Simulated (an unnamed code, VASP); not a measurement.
# Cross-check of GeH2 (fluorite type (invented)) between VASP and the unnamed code

One calculation is typed for both programs; each brings its own data sets. How far apart do they land? The cell is generated by rule, not measured, and may not be a known phase. The two relaxations start from unlike cells of this crystal (the structure described is the unnamed code's start), so only their ends are compared.

Calculated with the unnamed code; plane waves, with VASP 6.6.1 beside it; PBEsol.

**1. Starting point**

The structure is cubic, space group Fm-3m (No. 225). The conventional cell has a = 5.116 Å, b = 5.116 Å, c = 5.116 Å, α = 90.00°, β = 90.00°, γ = 90.00°. Ge has 8 H at 2.22 Å nearest. Nearest to H lie 4 Ge at 2.22 Å. Farther neighbours are not listed.

**2. VASP: relaxation of cell and atoms, PBEsol, pair 1**

The relaxed volume is the usual yardstick between codes: in a stiff, nearly cubic crystal its relative difference is about their pressure difference at one cell divided by the bulk modulus.

Lines of VASP's logs that name or quote its potential files are left out.

INCAR reads:

```
SYSTEM = GeH2
PREC = Accurate
ENCUT = 500
EDIFF = 1E-07
NELM = 120
ISMEAR = 0
SIGMA = 0.1
LREAL = .FALSE.
ALGO = Normal
GGA = PS
NBANDS = 14
LORBIT = 11
LWAVE = .FALSE.
LCHARG = .FALSE.
ISIF = 3
IBRION = 2
NSW = 80
EDIFFG = -0.005
LASPH = .TRUE.
GGA_COMPAT = .FALSE.
NELMIN = 4
```

POSCAR reads:

```
GeH2
1.0
    0.0000000000      2.4107362605      2.4107362605
    2.4107362605      0.0000000000      2.4107362605
    2.4107362605      2.4107362605      0.0000000000
Ge H
1 2
Direct
    0.0000000000      0.0000000000      0.0000000000
    0.2500000000      0.2500000000      0.2500000000
    0.7500000000      0.7500000000      0.7500000000
```

KPOINTS reads:

```
Automatic mesh
0
Gamma
6 6 6
0 0 0
```

The projector-augmented-wave data sets are Ge_d and H (PBE family, release 64).

Run with:

```console
mpirun -np 1 vasp_std
```

Numbers of over 12 decimals in the logs are rounded to 6 here.

Output:

```text
[banner, memory and clock lines left out]
running    1 mpi-ranks, on    1 nodes
 distrk:  each k-point on    1 cores,    1 groups
 distr:  one band on    1 cores,    1 groups

 POSCAR found type information on POSCAR GeH
 POSCAR found :  2 types and       3 ions
|                                                                             |
|               ----> ADVICE to this user running VASP <----                  |
|                                                                             |
|     You enforced a specific xc type in the INCAR file but a different       |
|     [... a line on the potential file left out ...]
|     I HOPE YOU KNOW WHAT YOU ARE DOING!                                     |
|                                                                             |

 LDA part: xc-table for (Slater+PW92), standard interpolation
 POSCAR, INCAR and KPOINTS ok, starting setup
 FFT: planning ... GRIDC
 FFT: planning ... GRID_SOFT
 FFT: planning ... GRID
 WAVECAR not read
 entering main loop
       N       E                     dE             d eps       ncg     rms          rms(c)
DAV:   1     0.774255333561E+02    0.77426E+02   -0.78387E+03   514   0.269E+03
DAV:   2    -0.136906009235E+01   -0.78795E+02   -0.74708E+02   472   0.478E+02
DAV:   3    -0.996920746778E+01   -0.86001E+01   -0.85077E+01   550   0.864E+01
DAV:   4    -0.101270995477E+02   -0.15789E+00   -0.15787E+00   526   0.122E+01
DAV:   5    -0.101291091216E+02   -0.20096E-02   -0.20096E-02   568   0.163E+00    0.282E+00
DAV:   6    -0.992844856425E+01    0.20066E+00   -0.10337E-01   608   0.490E+00    0.133E+00
DAV:   7    -0.988198740400E+01    0.46461E-01   -0.78378E-02   622   0.220E+00    0.240E-01
DAV:   8    -0.988245808844E+01   -0.47068E-03   -0.11840E-02   550   0.187E+00    0.764E-02
DAV:   9    -0.988233373705E+01    0.12435E-03   -0.37031E-04   562   0.438E-01    0.371E-02
DAV:  10    -0.988233253288E+01    0.12042E-05   -0.52219E-05   574   0.145E-01    0.151E-02
DAV:  11    -0.988233208590E+01    0.44698E-06   -0.24478E-06   532   0.148E-02    0.162E-03
DAV:  12    -0.988233186874E+01    0.21716E-06   -0.11755E-07   416   0.694E-03    0.404E-04
DAV:  13    -0.988233185688E+01    0.11860E-07   -0.17303E-08   302   0.153E-03
   1 F= -.98823319E+01 E0= -.98794751E+01  d E =-.988233E+01
 curvature:   0.00 expect dE= 0.000E+00 dE for cont linesearch  0.000E+00
 trial: gam= 0.00000 g(F)=  0.380E-49 g(S)=  0.239E-04 ort = 0.000E+00 (trialstep = 0.100E+01)
 search vector abs. value=  0.239E-04
 bond charge predicted
       N       E                     dE             d eps       ncg     rms          rms(c)
DAV:   1    -0.988252201492E+01   -0.19015E-03   -0.21601E-03   562   0.101E+00    0.774E-02
DAV:   2    -0.988239080728E+01    0.13121E-03   -0.14586E-04   538   0.281E-01    0.390E-02
DAV:   3    -0.988234962554E+01    0.41182E-04   -0.55006E-05   558   0.149E-01    0.748E-03
DAV:   4    -0.988234703302E+01    0.25925E-05   -0.43966E-06   552   0.431E-02    0.209E-03
DAV:   5    -0.988234708927E+01   -0.56248E-07   -0.57166E-08   326   0.293E-03
   2 F= -.98823471E+01 E0= -.98794904E+01  d E =-.152324E-04
 trial-energy change:   -0.000015  1 .order   -0.000013   -0.000024   -0.000002
 step:   1.0543(harm=  1.0900)  dis= 0.00000  next Energy=    -9.882347 (dE=-0.153E-04)
 reached required accuracy - stopping structural energy minimisation
```

Hardware: 1 MPI rank of Intel Xeon at 2.80GHz (Skylake/Cascade Lake), shared host.

OUTCAR, selected parts (step 2):

```text
ion  position               nearest neighbor table
   1  0.000  0.000  0.000-
   2  0.250  0.250  0.250-
   3  0.750  0.750  0.750-

  LATTYP: Found a face centered cubic cell.
 ALAT       =     4.8214725210

 Subroutine GETGRP returns: Found 48 space group operations
 (whereof 48 operations were pure point group operations)

The static configuration has the point symmetry O_h .

 Found     16 irreducible k-points:

   k-points           NKPTS =     16   k-points in BZ     NKDIM =     16   number of bands    NBANDS=     14

   dimension x,y,z NGX =    28 NGY =   28 NGZ =   28
   dimension x,y,z NGXF=    56 NGYF=   56 NGZF=   56

   ENCUT  =  500.0 eV  36.75 Ry    6.06 a.u.   6.22  6.22  6.22*2*pi/ulx,y,z

   NELECT =      16.0000    total number of electrons

 k-points in reciprocal lattice and weights: Automatic mesh
   0.00000000  0.00000000  0.00000000       0.005
   0.16666667  0.00000000  0.00000000       0.037
   0.33333333  0.00000000  0.00000000       0.037
   0.50000000  0.00000000  0.00000000       0.019
   0.16666667  0.16666667  0.00000000       0.028
   0.33333333  0.16666667  0.00000000       0.111
   0.50000000  0.16666667  0.00000000       0.111
  -0.33333333  0.16666667  0.00000000       0.111
  -0.16666667  0.16666667  0.00000000       0.056
[...]
-0.33333333  0.33333333  0.16666667       0.111
  -0.33333333  0.50000000  0.16666667       0.056

 average (electrostatic) potential at core
       1 -74.6026       2 -31.7870       3 -31.7870

 E-fermi :   4.5985

 k-point     1 :       0.0000    0.0000    0.0000
  band No.  band energies     occupation
    ...
      2     -20.1665      2.00000
      3     -20.1665      2.00000
      4     -20.1457      2.00000
      5     -20.1457      2.00000
      6      -8.5937      2.00000
      7       5.1973      0.00000
      8       9.4654      0.00000
      9       9.4654      0.00000
     10       9.4654      0.00000
     11      11.1650      0.00000
    ...

 k-point     2 :       0.1667    0.0000    0.0000
  band No.  band energies     occupation
    ...
      3     -20.1626      2.00000
      4     -20.1450      2.00000
      5     -20.1450      2.00000
      6      -8.0840      2.00000
      7       3.7962      2.00000
      8       6.7484      0.00000
      9       8.8834      0.00000
     10       8.8834      0.00000
     11      11.8524      0.00000
     12      14.7009      0.00000
    ...

 k-point     3 :       0.3333    0.0000    0.0000
  band No.  band energies     occupation
    ...
      3     -20.1607      2.00000
      4     -20.1376      2.00000
      5     -20.1376      2.00000
      6      -6.5875      2.00000
      7      -0.0449      2.00000
      8       6.0096      0.00000
      9       8.1475      0.00000
     10       8.1475      0.00000
     11      11.0202      0.00000
     12      14.1070      0.00000
    ...

  Total       -0.0018387     -0.0018387     -0.0018387     -0.0000000     -0.0000000     -0.0000000
  in kB       -0.1052440     -0.1052440     -0.1052440     -0.0000000     -0.0000000     -0.0000000
  external PRESSURE =      -0.1052440 kB  Pullay stress =       0.0000000 kB

  energy-cutoff  :      500.00
  volume of cell :       27.99
      direct lattice vectors                 reciprocal lattice vectors
     0.000000000  2.409873009  2.409873009    -0.207479813  0.207479813  0.207479813
     2.409873009  0.000000000  2.409873009     0.207479813 -0.207479813  0.207479813
     2.409873009  2.409873009 -0.000000000     0.207479813  0.207479813 -0.207479813

 POSITION                                       TOTAL-FORCE (eV/Angst)
 -----------------------------------------------------------------------------------
      2.40987      2.40987      4.81975         0.000000     -0.000000      0.000000
      1.20494      1.20494      1.20494        -0.000000     -0.000000     -0.000000
      3.61481      3.61481      3.61481         0.000000      0.000000      0.000000
 -----------------------------------------------------------------------------------
    total drift:                                0.000000      0.000000      0.000000

  FREE ENERGIE OF THE ION-ELECTRON SYSTEM (eV)
  ---------------------------------------------------
  free  energy   TOTEN  =        -9.8823470893 eV

  energy  without entropy=       -9.8766336698  energy(sigma->0) =       -9.87949038

 reached required accuracy - stopping structural energy minimisation

 total charge
# of ion       s       p       d       tot
------------------------------------------
    1        1.313   0.795  10.052  12.160
    2        0.475   0.014   0.000   0.489
    3        0.475   0.014   0.000   0.489
--------------------------------------------------
tot          2.263   0.823  10.052  13.138

[... 3 further parts left out ...]
```

CONTCAR:

```
GeH2
   1.00000000000000
     0.0000000000000000    2.4098730085034030    2.4098730085034030
     2.4098730085034030    0.0000000000000000    2.4098730085034030
     2.4098730085034030    2.4098730085034030   -0.0000000000000000
  Ge              H
     1     2
Direct
     1.0000000000000000    1.0000000000000000    0.0000000000000000
     0.2500000000000000    0.2500000000000000    0.2500000000000000
     0.7500000000000000    0.7500000000000000    0.7500000000000000
```

**3. The unnamed code: relaxation of cell and atoms, PBEsol, pair 1**

The unnamed code runs on its default PAW (the set named soft_2) files.

Its own start cell and the same functional, mesh and smearing now go to the unnamed code, which takes its cutoff from its data sets.

input.yaml reads:

```yaml
crystal:
  lattice:
    - [0.0, 2.55789, 2.55789]
    - [2.55789, 0.0, 2.55789]
    - [2.55789, 2.55789, 0.0]
  atoms:
    - { symbol: Ge, position: [0.0, 0.0, 0.0] }
    - { symbol: H, position: [0.25, 0.25, 0.25] }
    - { symbol: H, position: [0.75, 0.75, 0.75] }
kpoints:
  mp_grid: { grid: [6, 6, 6] }
hamiltonian:
  xc: pbesol
scf:
  occupations: { method: gaussian, width: 0.1 }
output:
  forces: true
  stress: true
  eigenvalues: true
relax:
  adjacent_minimum: "off"
  f_tol: 0.05
  max_steps: 80
  cell: { stress_tol: 0.5 }
```

Run with:

```console
dft run input.yaml --threads 2 --pin off --max-ram 5120MiB --backend cpu --events-out ev --progress --plain --runs-dir out
```

Output:

```text
The last accepted step is kept in <dir> (removed where the run ends without a failure and the disk answers)
Engine: dft, aarch64-unknown-linux-gnu
Pseudopotentials: kind: paw
Pseudopotential: Ge, paw, valence charge 14, recommended cutoff 420 eV (normal), Ge.paw
Pseudopotential: H, paw, valence charge 1, recommended cutoff 420 eV (normal), H.paw
Functional definition: PBEsol
  exchange = pbesol_x
  correlation = pbesol_c
Crystal: 3 atoms, lattice volume = 33.472 Å³
Basis set: ecut = 420 eV, 645 PW (Γ), exchange–correlation on 50×50×50 points (8 copies of the dense FFT grid, shifted against one another)
Bands: 12, of which v1, the nominal top of the filled ones, is band 8 counted from 1 (7 counted from 0)
Symmetry: 48 space group operations
Space group: Fm-3m (ITA 225), of the structure as read, at distance tolerance 3.2e-5 Å
k-points: 16 of 216
Non-local potential: Ge, projectors of the file, l = 0: 2, l = 1: 2, l = 2: 3, l = 3: 1
Non-local potential: H, projectors of the file, l = 0: 2, l = 1: 1
PAW form: soft (Blöchl's): semilocal exchange-correlation on the pseudo side does not see the compensation charge
PAW frozen core: Ge, regenerated for the run's functional, and the local potential with it (the file was generated under x = pbe(κ = 0.804, μ = 0.219515), c = pbe(β = 0.066725))
PAW one-centre angular grid: Ge, 590 points (default); XC on 64 Gauss nodes
PAW one-centre angular grid: H, 110 points (default); XC on 64 Gauss nodes
Initial density: superposition of atomic densities (neutral atoms: chi_scale 0, normalization atom), corrected by the library's trained network
Initial wavefunctions: pseudopotential atomic-orbital guess
Functional: x = pbesol(κ = 0.804, μ = 0.123457), c = pbesol(β = 0.046)
SCF iter   1: F=—  HF=-4282.964505 eV  |F-HF|=—  |Δ(HF+E_count)|=         —  Δρ=5.74e-3  dr2=8.69e-3  ethr=1.77e-3  ⟨swp⟩=4.9  Hψ=966  notcnv=0
preconditioner: auto → LDOS  [insulator: Δε(μ)=0.308 eV  Ē_g=22.368 eV  σ=0.100 eV  W_gap=0.67  n_scr=8 (ndim 8)  ℏωp=25.7 eV  f_vac=0.017  D(μ)=1.14/eV (n_scr^D=14)  ε∞_Penn≈2.3  β→1.0]
SCF iter   2: F=—  HF=-4282.961875 eV  |F-HF|=—  |Δ(HF+E_count)|=   2.63e-3  Δρ=1.25e-3  dr2=2.93e-4  ethr=5.43e-5  ⟨swp⟩=2.2  Hψ=445  notcnv=0
SCF iter   3: F=—  HF=-4282.962054 eV  |F-HF|=—  |Δ(HF+E_count)|=   1.79e-4  Δρ=7.42e-4  dr2=1.38e-4  ethr=1.83e-6  ⟨swp⟩=2.0  Hψ=309  notcnv=0
SCF iter   4: F=—  HF=-4282.961919 eV  |F-HF|=—  |Δ(HF+E_count)|=   1.35e-4  Δρ=2.22e-4  dr2=1.76e-5  ethr=8.65e-7  ⟨swp⟩=2.0  Hψ=302  notcnv=0
SCF iter   5: F=—  HF=-4282.961922 eV  |F-HF|=—  |Δ(HF+E_count)|=   3.21e-6  Δρ=5.73e-5  dr2=1.60e-6  ethr=1.10e-7  ⟨swp⟩=2.0  Hψ=303  notcnv=0
SCF iter   6: F=-4282.961923 eV  HF=-4282.961923 eV  |F-HF|=9.04e-9  |Δ(HF+E_count)|=   3.39e-7  Δρ=7.27e-6  dr2=2.52e-8  ethr=6.25e-10  ⟨swp⟩=3.4  Hψ=777  notcnv=0
SCF 1 converged in 6 iterations: F = -4282.961923 eV  dr2 = 2.52e-8
  greatest PAW one-centre occupation: 0.998 electrons in one spin orbital (limit 2), on the Ge atom at site 0 (counted from 0), in its partial waves of l = 2
relax step   1: F+E_penalty+E_count = -4282.96192257 eV  Δ(F+E_penalty+E_count) = +0.000e0 eV  max|allowed force component| = 3.253e-19 eV/Å  Δτ_max = 0.0000 Å  P = -9.654 GPa  Ω = 33.472 Å³  (6 SCF iters, dr2 threshold 1.00e-7 eV, accepted)
[...]
relax step   2: F+E_penalty+E_count = -4283.14884466 eV  Δ(F+E_penalty+E_count) = -1.869e-1 eV  max|allowed force component| = 3.012e-18 eV/Å  Δτ_max = 0.0000 Å  P = -1.959 GPa  Ω = 28.811 Å³  energy of the carried Pulay correction = +2.979e-3 eV  (5 SCF iters, dr2 threshold 3.00e-7 eV, accepted)
[...]
relax step   3: F+E_penalty+E_count = -4283.15384905 eV  Δ(F+E_penalty+E_count) = -5.004e-3 eV  max|allowed force component| = 1.253e-18 eV/Å  Δτ_max = 0.0000 Å  P = +0.629 GPa  Ω = 27.826 Å³  energy of the carried Pulay correction = +3.667e-3 eV  (4 SCF iters, dr2 threshold 3.00e-7 eV, accepted)
[...]
relax step   4: F+E_penalty+E_count = -4283.15412107 eV  Δ(F+E_penalty+E_count) = -2.720e-4 eV  max|allowed force component| = 2.217e-18 eV/Å  Δτ_max = 0.0000 Å  P = -0.025 GPa  Ω = 28.059 Å³  energy of the carried Pulay correction = +3.502e-3 eV  (3 SCF iters, dr2 threshold 3.00e-7 eV, accepted)
[...]
relax step   5: F+E_penalty+E_count = -4283.15117104 eV  Δ(F+E_penalty+E_count) = +2.950e-3 eV  max|allowed force component| = 9.637e-19 eV/Å  Δτ_max = 0.0000 Å  P = -0.062 GPa  Ω = 28.059 Å³  stress off target by 6.15e-2 GPa  SCF on the basis re-selected at this cell (its energy is not comparable with the rows above)  (4 SCF iters)
basis re-selected at this cell: Δ(F+E_penalty+E_count) = +2.950e-3 eV, ΔP = -0.037 GPa vs the last step (what re-selecting the basis moved, of the pressure what is left beyond the Pulay correction that the steps carried, after the strain that the cell walked since its last selection, with what the two solves' SCF thresholds leave and, on support functions, any second-order correction that the steps lacked; it is no measure of the basis error at this ecutwfc). The dense FFT grid was sized anew with the basis: this SCF ran on 24×24×24 points, the steps before it on 25×25×25, so part of this shift can come from that change (see relax.cell in the input reference). [rest of the remark cut]
SCF converged after 4 iterations
Free energy (F): -4283.151171 eV
Harris-Foulkes:  -4283.151171 eV  (|F-HF|=1.44e-9)
Internal energy: -4283.145458 eV  (E = F + TS)
E sigma→0 (E₀):  -4283.148314 eV
Entropy (-TS):   -0.005713 eV (-1.904 meV/atom)
Fermi energy:    7.660210 eV
--- Per-component energies (eV) ---
  E_band       = -159.149409
  E_kinetic    = 135.740931
  E_local      = -2370.170613  (includes V_loc(G=0)·N_el)
  E_nonlocal   = 418.307793
  E_hartree    = 1024.653268
  E_xc         = -92.326476
  E_vxc        = -87.193190  (∫ρ·V_xc dr)
  E_paw        = -1974.998092  (= ΣΔE_a)
  E_vpaw       = -305.138867  (= ΣTr[D̂ρ^β])
  E_aug_tail   = -0.001789  (compensation charges beyond the density's cutoff)
  E_ewald      = -1425.268416
  E_core_change = 0.917936  (= ΣΔE_core)
  E_smearing   = -0.005713  (= −TS)
  E_closure    = 0.000000  (closes the sum)
  Σ components = -4283.151171   (vs F -4283.151171, Δ=0.00e0)
--- Forces (eV/Å), atoms counted from 1 ---
  atom   1  Ge    -0.00000000     0.00000000    -0.00000000
  atom   2  H     -0.00000000     0.00000000    -0.00000000
  atom   3  H     -0.00000000     0.00000000     0.00000000
  max |Σ_I F_I| component: 2.31e-18 eV/Å
--- Stress (GPa, compression-positive) ---
       -0.061506       0.000000       0.000000
        0.000000      -0.061506       0.000000
        0.000000       0.000000      -0.061506
  P = ⅓ Tr σ = -0.0615 GPa (-0.615 kbar)
--- Band table (eV; the first three rows and the last of 16) ---
  k-point 0: bands = [... 4 lower, -17.1498, -5.5137, 8.2518, 12.5096, 12.5096, 12.5096, 14.1869, 16.8587]
  k-point 1: bands = [... 4 lower, -17.1491, -5.0050, 6.8531, 9.7932, 11.9298, 11.9298, 14.8848, 17.7145]
  k-point 2: bands = [... 4 lower, -17.1418, -3.5122, 3.0213, 9.0528, 11.1969, 11.1969, 14.0662, 17.1265]
  k-point 15: bands = [... 4 lower, -17.1342, 0.7355, 0.9989, 3.0473, 6.8385, 11.6594, 15.0401, 16.8378]
--- Relaxed structure (4 steps of the walk, 4 accepted, 1 SCFs on fresh bases) ---
  F+E_penalty+E_count = -4283.15117104 eV   max|allowed force component| = 9.637e-19 eV/Å   (the final SCF, on the basis selected at the relaxed cell)
  cell:  # Å, volume = 28.0593 Å³
    - [0, 2.411841, 2.411841]
    - [2.411841, 0, 2.411841]
    - [2.411841, 2.411841, 0]
  atoms:
    - { symbol: Ge, position: [0, 0, 0] }
    - { symbol: H, position: [0.25, 0.25, 0.25] }
    - { symbol: H, position: [0.750000, 0.750000, 0.750000] }
```

Wall time 1.6 s (2 threads of Arm Neoverse V2, shared host).

**4. Comparison**

Known differences besides the potentials themselves: the cutoff is 420 eV in the unnamed code and 500 eV in VASP; the unnamed code makes its cores anew for this functional, VASP keeps those of its PBE data sets; the unnamed code adds a Pulay correction to the stress that steers its cell, VASP none. Total energies have different zeros and are not compared.

Both answers:

```csv
quantity,unnamed code,VASP,difference
volume (Å³),28.06,27.99,+0.25 %
"edge a after relaxation, in the typed setting (Å)",3.411,3.408,+0.08 %
```

(Part 1 of 2 ends here.)

[Lines on the potential files, build, host, timing and source positions are cut from VASP's logs without a mark.]

[Logs are printed without paths, hosts, clocks, repeated set-up lines and the standing remarks that a program may print on its own settings, such as how far it seeks lower states.]

[Hosts, paths, dates, database ids (printed as entryN), source tags and the programs' standing remarks are cut or masked in the printed files.]

[VASP runs that did not converge can be left out without a line of their own.]
